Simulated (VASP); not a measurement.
Given:

```
CELL_PARAMETERS angstrom
      7.89216     0.00000     0.00000
      0.00000     7.89216     0.00000
      0.00000     0.00000    11.83823
ATOMIC_POSITIONS crystal
  Sr 0.99795 0.00355 0.00437
  Sr 0.98894 0.00514 0.32302
  Sr 0.99149 0.00222 0.68158
  Sr 0.00318 0.49968 0.00407
  Sr 0.99352 0.48981 0.33058
  Sr 0.99917 0.49980 0.67293
  Sr 0.50225 0.00363 0.00429
  Sr 0.51342 0.00489 0.32504
  Sr 0.51097 0.00191 0.67951
  Sr 0.49719 0.49956 0.00429
  Sr 0.50811 0.49020 0.33171
  Sr 0.50162 0.50040 0.67146
  Ti 0.25067 0.25198 0.17114
  Ti 0.25331 0.23603 0.50158
  Ti 0.25023 0.25518 0.83928
  Ti 0.25139 0.74756 0.18185
  Ti 0.25506 0.76645 0.50545
  Ti 0.25051 0.75584 0.84265
  Ti 0.75041 0.25032 0.16582
  Ti 0.75976 0.25233 0.50445
  Ti 0.74962 0.25638 0.83936
  Ti 0.75027 0.74776 0.17979
  Ti 0.76222 0.74137 0.50904
  Ti 0.75007 0.75279 0.84781
  O  0.24793 0.99781 0.18272
  O  0.00088 0.24362 0.17314
  O  0.24940 0.23743 0.99992
  O  0.25267 0.00064 0.49989
  O  0.00390 0.28689 0.50011
  O  0.24737 0.28437 0.33862
  O  0.24950 0.99604 0.80490
  O  0.00168 0.23891 0.83458
  O  0.24792 0.27947 0.65757
  O  0.24810 0.50132 0.15090
  O  0.00178 0.75558 0.15373
  O  0.24865 0.76210 0.99938
  O  0.00623 0.71701 0.49056
  O  0.24794 0.71455 0.33975
  O  0.24984 0.49965 0.83302
  O  0.00041 0.75086 0.82108
  O  0.24583 0.71296 0.65563
  O  0.74881 0.99914 0.16031
  O  0.49782 0.24348 0.17337
  O  0.74895 0.25239 0.00023
  O  0.73846 0.00027 0.49428
  O  0.48860 0.28994 0.50026
  O  0.75011 0.24314 0.33451
  O  0.74998 0.99693 0.83150
  O  0.49749 0.23845 0.83464
  O  0.74939 0.24313 0.66356
  O  0.74843 0.50162 0.16404
  O  0.49644 0.75590 0.15334
  O  0.74881 0.74955 0.00012
  O  0.74135 0.50295 0.49499
  O  0.48460 0.71314 0.49180
  O  0.74834 0.76025 0.33215
  O  0.74971 0.50007 0.82759
  O  0.49850 0.75111 0.82056
  O  0.75048 0.76014 0.66078
```
Cell charge +1.

Level of theory: PBE GGA, VASP's PBE PAW potentials (set 64) (plane waves; VASP 6.6.1). Run with PREC = Normal, LREAL = Auto, ISYM = 0, NELECT = 377.0, EDIFF = 1E-5, 400 eV cut-off, 1×1×1 Γ-centred mesh, Gaussian smearing of 0.050 eV, potentials Sr_sv Ti O. Starting moments (MAGMOM): 59*0.0508. The cell's moment is fixed (NUPDOWN = 3). This is an excited high-spin state: an oxygen vacancy of charge +1 has one unpaired electron in its ground state, so the relaxed positions and energy gain are not those of the ground state.

The cell is charged, with a uniform compensating background. The supercell is sampled at Γ alone, which is coarse: total energies, pressure and levels can be off, energies of defects by several tenths of an eV.

Question: The ions are relaxed. Give the cell that the relaxation ends in.

Answer: 
```
CELL_PARAMETERS angstrom
      7.89216     0.00000     0.00000
      0.00000     7.89216     0.00000
      0.00000     0.00000    11.83823
ATOMIC_POSITIONS crystal
  Sr 0.00309 0.00723 0.01203
  Sr 0.98531 0.00065 0.34110
  Sr 0.98703 0.99963 0.67369
  Sr 0.00318 0.50840 0.00695
  Sr 0.98314 0.50139 0.33688
  Sr 0.99486 0.49913 0.67652
  Sr 0.50377 0.00724 0.00975
  Sr 0.51446 0.00088 0.34076
  Sr 0.51131 0.99975 0.67504
  Sr 0.50413 0.50737 0.00524
  Sr 0.51615 0.50140 0.33634
  Sr 0.50596 0.49901 0.67590
  Ti 0.25062 0.25848 0.18462
  Ti 0.24987 0.23592 0.50764
  Ti 0.25577 0.25656 0.84525
  Ti 0.25073 0.74831 0.18403
  Ti 0.24995 0.76325 0.50708
  Ti 0.25643 0.76387 0.84259
  Ti 0.75057 0.25312 0.17616
  Ti 0.74980 0.25297 0.51037
  Ti 0.75787 0.25864 0.84432
  Ti 0.75055 0.75325 0.17603
  Ti 0.74969 0.74788 0.51062
  Ti 0.75790 0.75891 0.84440
  O  0.24944 0.00338 0.19059
  O  0.00254 0.25315 0.15873
  O  0.24963 0.21495 0.99627
  O  0.24921 0.99962 0.50831
  O  0.00427 0.26188 0.48785
  O  0.24921 0.30319 0.33840
  O  0.24460 0.99023 0.79472
  O  0.99725 0.23021 0.82489
  O  0.24831 0.29673 0.65553
  O  0.25195 0.50303 0.14057
  O  0.00264 0.75482 0.15849
  O  0.24906 0.78727 0.99511
  O  0.00389 0.73790 0.48811
  O  0.24902 0.70216 0.33757
  O  0.24149 0.49260 0.84742
  O  0.99716 0.73533 0.82456
  O  0.24908 0.69525 0.65348
  O  0.75093 0.00181 0.15561
  O  0.49750 0.25169 0.15900
  O  0.74834 0.25367 0.99699
  O  0.74939 0.99915 0.49081
  O  0.49403 0.26213 0.48783
  O  0.74911 0.24396 0.32954
  O  0.73991 0.99341 0.82831
  O  0.49489 0.23288 0.82464
  O  0.74837 0.24129 0.66387
  O  0.74981 0.50182 0.16092
  O  0.49748 0.75606 0.15853
  O  0.74873 0.74169 0.99676
  O  0.74940 0.49958 0.48964
  O  0.49436 0.73772 0.48740
  O  0.74931 0.75520 0.32942
  O  0.74242 0.49257 0.82193
  O  0.49506 0.73352 0.82515
  O  0.74764 0.75251 0.66434
```
Cell charge +1. The cell ends with 3.00 μB, on the first 30 sites 0.00 0.00 0.00 0.00 0.00 0.00 0.00 0.00 0.00 0.00 0.00 0.00 0.24 0.25 -0.01 0.25 0.25 -0.01 0.25 0.30 -0.01 0.26 0.29 -0.01 0.10 0.08 0.00 -0.02 -0.02 -0.01 μB.

Question: How much energy does the relaxation gain?

Answer: The energy (σ→0) changes by -16.9 meV/atom, in 60 ionic steps.

The cell is a supercell with a defect, built from SrTiO3 (cubic perovskite, the ideal cubic form; the compound distorts at low or room temperature): vac_O, charge +1.
